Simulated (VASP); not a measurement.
Calculation: PBE GGA, VASP's PBE PAW potentials (set 64) (plane waves; VASP 6.6.1).

Input for VASP

INCAR:
```
# general
SYSTEM  =  BP(110) slab
PREC    =  Normal
ENCUT   =  450
LREAL   =  Auto
LASPH   =  .TRUE.

# electronic loop
EDIFF   =  1E-5   # SCF stop (eV)
NELM    =  100   # most electronic steps
NELMIN  =  4
ALGO    =  Normal

# smearing
ISMEAR  =  0
SIGMA   =  0.05

# functional
GGA     =  PE   # PBE

# ions
IBRION  =  2
NSW     =  50
ISIF    =  2   # forces and stress, cell fixed
EDIFFG  =  -0.03

# output
LWAVE   =  .TRUE.
LCHARG  =  .FALSE.

# other
LDIPOL  =  .TRUE.
IDIPOL  =  3
DIPOL   =  0.5 0.5 0.5
```

### KPOINTS
```
kpoints
0
gamma
 5 6 1
0 0 0
```

### POSCAR
```
BP(110) slab
1.0
  4.5462595402   0.0000000000   0.0000000000
  0.0000000000   3.2146911636   0.0000000000
  0.0000000000   0.0000000000  31.0941361171
P B
10 10
direct
  0.2500000000   0.0000000000   0.7326180000
  0.2500000000   0.0000000000   0.6292320000
  0.7500000000   0.5000000000   0.6809250000
  0.2500000000   0.0000000000   0.5258460000
  0.7500000000   0.5000000000   0.5775390000
  0.2500000000   0.0000000000   0.4224610000
  0.7500000000   0.5000000000   0.4741540000
  0.2500000000   0.0000000000   0.3190750000
  0.7500000000   0.5000000000   0.3707680000
  0.7500000000   0.5000000000   0.2673820000
  0.5000000000   0.5000000000   0.7326180000
  0.0000000000   0.0000000000   0.6809250000
  0.5000000000   0.5000000000   0.6292320000
  0.0000000000   0.0000000000   0.5775390000
  0.5000000000   0.5000000000   0.5258460000
  0.0000000000   0.0000000000   0.4741540000
  0.5000000000   0.5000000000   0.4224610000
  0.0000000000   0.0000000000   0.3707680000
  0.5000000000   0.5000000000   0.3190750000
  0.0000000000   0.0000000000   0.2673820000
```

POTCAR, in this order: P B (PBE.64 set). Program: vasp_std.

Output of the run:

OSZICAR:
```
...
DAV:   4    -0.125695737489E+03    0.47829E-04   -0.88854E-04  1568   0.126E-01    0.101E-01
DAV:   5    -0.125695806360E+03   -0.68872E-04   -0.32812E-04  1464   0.733E-02    0.343E-02
DAV:   6    -0.125695813222E+03   -0.68617E-05   -0.52738E-05  1352   0.273E-02
   7 F= -.12569581E+03 E0= -.12569581E+03  d E =-.915118E-01
       N       E                     dE             d eps       ncg     rms          rms(c)
DAV:   1    -0.125710118315E+03   -0.14312E-01   -0.14294E+00  1224   0.481E+00    0.665E-01
DAV:   2    -0.125715894734E+03   -0.57764E-02   -0.73281E-02  1520   0.107E+00    0.224E-01
DAV:   3    -0.125715648748E+03    0.24599E-03   -0.29771E-03  1725   0.227E-01    0.153E-01
DAV:   4    -0.125715569817E+03    0.78930E-04   -0.53411E-04  1536   0.943E-02    0.650E-02
DAV:   5    -0.125715587793E+03   -0.17975E-04   -0.10205E-04  1488   0.402E-02    0.294E-02
DAV:   6    -0.125715589539E+03   -0.17467E-05   -0.65245E-06   896   0.105E-02
   8 F= -.12571559E+03 E0= -.12571559E+03  d E =-.197763E-01
       N       E                     dE             d eps       ncg     rms          rms(c)
DAV:   1    -0.125715670480E+03   -0.82688E-04   -0.60153E-03  1263   0.313E-01    0.392E-02
DAV:   2    -0.125715691930E+03   -0.21449E-04   -0.29889E-04  1560   0.687E-02    0.166E-02
DAV:   3    -0.125715690332E+03    0.15976E-05   -0.91339E-06   920   0.145E-02    0.105E-02
DAV:   4    -0.125715689835E+03    0.49738E-06   -0.70044E-06   741   0.116E-02
   9 F= -.12571569E+03 E0= -.12571569E+03  d E =-.198766E-01
       N       E                     dE             d eps       ncg     rms          rms(c)
DAV:   1    -0.125724083499E+03   -0.83932E-02   -0.58466E-01  1224   0.327E+00    0.329E-01
DAV:   2    -0.125724790886E+03   -0.70739E-03   -0.15470E-02  1520   0.505E-01    0.120E-01
DAV:   3    -0.125724676898E+03    0.11399E-03   -0.99093E-04  1640   0.124E-01    0.774E-02
DAV:   4    -0.125724638884E+03    0.38014E-04   -0.14256E-04  1552   0.508E-02    0.366E-02
DAV:   5    -0.125724641818E+03   -0.29337E-05   -0.49765E-05  1408   0.271E-02
  10 F= -.12572464E+03 E0= -.12572464E+03  d E =-.895198E-02
       N       E                     dE             d eps       ncg     rms          rms(c)
DAV:   1    -0.125725858922E+03   -0.12200E-02   -0.19403E-01  1224   0.188E+00    0.196E-01
DAV:   2    -0.125726107161E+03   -0.24824E-03   -0.51321E-03  1520   0.290E-01    0.690E-02
DAV:   3    -0.125726072655E+03    0.34505E-04   -0.33427E-04  1624   0.720E-02    0.432E-02
DAV:   4    -0.125726062717E+03    0.99387E-05   -0.44139E-05  1376   0.289E-02
  11 F= -.12572606E+03 E0= -.12572606E+03  d E =-.103729E-01
       N       E                     dE             d eps       ncg     rms          rms(c)
DAV:   1    -0.125729278922E+03   -0.32063E-02   -0.29364E-01  1224   0.215E+00    0.271E-01
DAV:   2    -0.125730205910E+03   -0.92699E-03   -0.12118E-02  1528   0.445E-01    0.981E-02
DAV:   3    -0.125730144891E+03    0.61019E-04   -0.55342E-04  1744   0.958E-02    0.682E-02
DAV:   4    -0.125730118646E+03    0.26245E-04   -0.10454E-04  1512   0.422E-02    0.246E-02
DAV:   5    -0.125730122279E+03   -0.36334E-05   -0.28637E-05  1128   0.208E-02
  12 F= -.12573012E+03 E0= -.12573012E+03  d E =-.405956E-02
       N       E                     dE             d eps       ncg     rms          rms(c)
DAV:   1    -0.125730621216E+03   -0.50257E-03   -0.86062E-02  1224   0.116E+00    0.153E-01
DAV:   2    -0.125730901893E+03   -0.28068E-03   -0.35889E-03  1528   0.241E-01    0.512E-02
DAV:   3    -0.125730885202E+03    0.16692E-04   -0.16261E-04  1704   0.522E-02    0.348E-02
DAV:   4    -0.125730878829E+03    0.63730E-05   -0.25661E-05  1080   0.225E-02
  13 F= -.12573088E+03 E0= -.12573088E+03  d E =-.481611E-02
       N       E                     dE             d eps       ncg     rms          rms(c)
DAV:   1    -0.125733833970E+03   -0.29488E-02   -0.34677E-01  1224   0.246E+00    0.221E-01
DAV:   2    -0.125734484150E+03   -0.65018E-03   -0.99885E-03  1536   0.408E-01    0.998E-02
DAV:   3    -0.125734430151E+03    0.53999E-04   -0.57648E-04  1736   0.966E-02    0.654E-02
DAV:   4    -0.125734404965E+03    0.25186E-04   -0.75983E-05  1512   0.364E-02    0.289E-02
DAV:   5    -0.125734406567E+03   -0.16024E-05   -0.31137E-05  1114   0.222E-02
  14 F= -.12573441E+03 E0= -.12573441E+03  d E =-.352774E-02
       N       E                     dE             d eps       ncg     rms          rms(c)
DAV:   1    -0.125735076874E+03   -0.67191E-03   -0.17943E-01  1224   0.177E+00    0.162E-01
DAV:   2    -0.125735422449E+03   -0.34558E-03   -0.51980E-03  1544   0.293E-01    0.714E-02
DAV:   3    -0.125735394863E+03    0.27586E-04   -0.29315E-04  1736   0.693E-02    0.462E-02
DAV:   4    -0.125735382877E+03    0.11986E-04   -0.37544E-05  1304   0.262E-02    0.205E-02
DAV:   5    -0.125735384147E+03   -0.12700E-05   -0.17590E-05   866   0.169E-02
  15 F= -.12573538E+03 E0= -.12573538E+03  d E =-.450532E-02
       N       E                     dE             d eps       ncg     rms          rms(c)
DAV:   1    -0.125736820830E+03   -0.14380E-02   -0.33179E-01  1224   0.225E+00    0.259E-01
DAV:   2    -0.125737913185E+03   -0.10924E-02   -0.13436E-02  1536   0.460E-01    0.107E-01
DAV:   3    -0.125737875743E+03    0.37442E-04   -0.53878E-04  1848   0.939E-02    0.771E-02
DAV:   4    -0.125737849136E+03    0.26607E-04   -0.10641E-04  1496   0.402E-02    0.274E-02
DAV:   5    -0.125737852932E+03   -0.37961E-05   -0.24492E-05  1136   0.205E-02
  16 F= -.12573785E+03 E0= -.12573785E+03  d E =-.246879E-02
       N       E                     dE             d eps       ncg     rms          rms(c)
DAV:   1    -0.125737910557E+03   -0.61421E-04   -0.29636E-02  1236   0.673E-01    0.816E-02
DAV:   2    -0.125738012399E+03   -0.10184E-03   -0.12260E-03  1544   0.138E-01    0.309E-02
DAV:   3    -0.125738009594E+03    0.28046E-05   -0.45157E-05  1312   0.284E-02    0.217E-02
DAV:   4    -0.125738008223E+03    0.13714E-05   -0.11146E-05   890   0.142E-02
  17 F= -.12573801E+03 E0= -.12573801E+03  d E =-.262408E-02
       N       E                     dE             d eps       ncg     rms          rms(c)
DAV:   1    -0.125738418404E+03   -0.40881E-03   -0.15700E-01  1224   0.163E+00    0.165E-01
DAV:   2    -0.125738792806E+03   -0.37440E-03   -0.53270E-03  1536   0.295E-01    0.693E-02
DAV:   3    -0.125738764169E+03    0.28637E-04   -0.24360E-04  1816   0.665E-02    0.481E-02
DAV:   4    -0.125738753617E+03    0.10552E-04   -0.48060E-05  1408   0.275E-02    0.189E-02
DAV:   5    -0.125738754603E+03   -0.98557E-06   -0.83493E-06   864   0.132E-02
  18 F= -.12573875E+03 E0= -.12573875E+03  d E =-.746380E-03
       N       E                     dE             d eps       ncg     rms          rms(c)
DAV:   1    -0.125738762065E+03   -0.84473E-05   -0.21116E-03  1248   0.190E-01    0.214E-02
DAV:   2    -0.125738768233E+03   -0.61679E-05   -0.76625E-05  1512   0.350E-02    0.757E-03
DAV:   3    -0.125738768018E+03    0.21493E-06   -0.30392E-06   780   0.879E-03    0.446E-03
DAV:   4    -0.125738768154E+03   -0.13616E-06   -0.16695E-06   684   0.569E-03
  19 F= -.12573877E+03 E0= -.12573877E+03  d E =-.759931E-03
       N       E                     dE             d eps       ncg     rms          rms(c)
DAV:   1    -0.125738990294E+03   -0.22228E-03   -0.31763E-02  1230   0.705E-01    0.902E-02
DAV:   2    -0.125739108160E+03   -0.11787E-03   -0.14733E-03  1568   0.152E-01    0.350E-02
DAV:   3    -0.125739098645E+03    0.95146E-05   -0.46869E-05  1360   0.328E-02    0.252E-02
DAV:   4    -0.125739096402E+03    0.22429E-05   -0.16963E-05   842   0.167E-02
  20 F= -.12573910E+03 E0= -.12573910E+03  d E =-.328248E-03
```

OUTCAR:
```
------------------------ aborting loop because EDIFF is reached ----------------------------------------
  FORCE on cell =-STRESS in cart. coord.  units (eV):
  Direction    XX          YY          ZZ          XY          YZ          ZX
  --------------------------------------------------------------------------------------
  Total        1.8601352     -1.5736080     -0.7251902      0.0000000      0.0000000      0.0000000
  in kB        6.5581767     -5.5479837     -2.5567634      0.0000000      0.0000000      0.0000000
  external PRESSURE =      -0.5155234 kB  Pullay stress =       0.0000000 kB
  volume of cell :      454.44
      direct lattice vectors                 reciprocal lattice vectors
     4.546259540  0.000000000  0.000000000     0.219961045  0.000000000  0.000000000
     0.000000000  3.214691164  0.000000000     0.000000000  0.311071873  0.000000000
     0.000000000  0.000000000 31.094136117     0.000000000  0.000000000  0.032160405
  FREE ENERGIE OF THE ION-ELECTRON SYSTEM (eV)
  ---------------------------------------------------
  free  energy   TOTEN  =      -125.7390964021 eV

  energy  without entropy=     -125.7390964013  energy(sigma->0) =     -125.73909640

 reached required accuracy - stopping structural energy minimisation
```
(Selected blocks of OUTCAR.)

CONTCAR:
```
BP(110) slab
   1.00000000000000
     4.5462595402000003    0.0000000000000000    0.0000000000000000
     0.0000000000000000    3.2146911636000000    0.0000000000000000
     0.0000000000000000    0.0000000000000000   31.0941361170999997
  P               B
    10    10
Direct
     0.2419321243029825    0.0000000000000000    0.7372857205204699
     0.2559820741101319    0.0000000000000000    0.6297591053530360
     0.7617274643409651    0.5000000000000000    0.6813954533119521
     0.2575564166507924    0.0000000000000000    0.5259152955532372
     0.7578701144039245    0.5000000000000000    0.5777414351234683
     0.2578701144039244    0.0000000000000000    0.4222585648765319
     0.7575564166507924    0.5000000000000000    0.4740847044467625
     0.2617274643409646    0.0000000000000000    0.3186045466880477
     0.7559820741101320    0.5000000000000000    0.3702408946469639
     0.7419321243029827    0.5000000000000000    0.2627142794795304
     0.4488385621233881    0.5000000000000000    0.7217474309875000
     0.0053232650136740    0.0000000000000000    0.6815613093796513
     0.5053161880760220    0.5000000000000000    0.6292478790950883
     0.0076650643278594    0.0000000000000000    0.5777306696693131
     0.5077887266502608    0.5000000000000000    0.5259406260040451
     0.0077887266502608    0.0000000000000000    0.4740593739959550
     0.5076650643278595    0.5000000000000000    0.4222693303306869
     0.0053161880760218    0.0000000000000000    0.3707521209049116
     0.5053232650136740    0.5000000000000000    0.3184386906203487
     0.9488385621233881    0.0000000000000000    0.2782525690124999
```

### OUTCAR
```
 val. band max:        1.1280261477   @ k =   0.0000   0.0000   0.0000

 cond. band min:       1.5150221573   @ k =   0.0000   0.5000   0.0000


 Fermi energy:         1.3194381625

 k-point     1 :       0.0000    0.0000    0.0000
  band No.  band energies     occupation
      1     -14.1474      2.00000
      2     -13.8105      2.00000
      3     -13.2651      2.00000
      4     -12.5200      2.00000
      5     -11.6161      2.00000
      6     -10.6765      2.00000
      7      -9.8837      2.00000
      8      -9.4347      2.00000
      9      -9.3512      2.00000
     10      -9.2943      2.00000
     11      -7.3353      2.00000
     12      -7.1132      2.00000
     13      -6.7358      2.00000
     14      -6.1680      2.00000
     15      -5.4383      2.00000
     16      -4.8388      2.00000
     17      -4.7705      2.00000
     18      -4.4815      2.00000
     19      -4.0135      2.00000
     20      -3.7420      2.00000
     21      -3.1729      2.00000
     22      -3.0757      2.00000
     23      -2.8733      2.00000
     24      -2.6425      2.00000
     25      -2.4667      2.00000
     26      -2.2636      2.00000
     27      -2.2489      2.00000
     28      -1.7051      2.00000
     29      -1.2769      2.00000
     30      -1.2291      2.00000
     31      -1.0489      2.00000
     32      -0.3805      2.00000
     33      -0.0841      2.00000
     34       0.1033      2.00000
     35       0.1878      2.00000
     36       0.6023      2.00000
     37       0.8815      2.00000
     38       0.9213      2.00000
     39       1.0620      2.00000
     40       1.1280      2.00000
     41       2.7062      0.00000
     42       2.9226      0.00000
     43       2.9830      0.00000
     44       3.2690      0.00000
     45       3.4817      0.00000
     46       3.8794      0.00000
     47       4.1229      0.00000
     48       4.6307      0.00000
     49       4.6814      0.00000
     50       4.7247      0.00000
     51       4.9297      0.00000
...
```

At this cut-off the stress carries a Pulay error, which pulls relaxed volumes low.

The cell is a thin slab with vacuum, built from BP (zinc blende): (110) face.
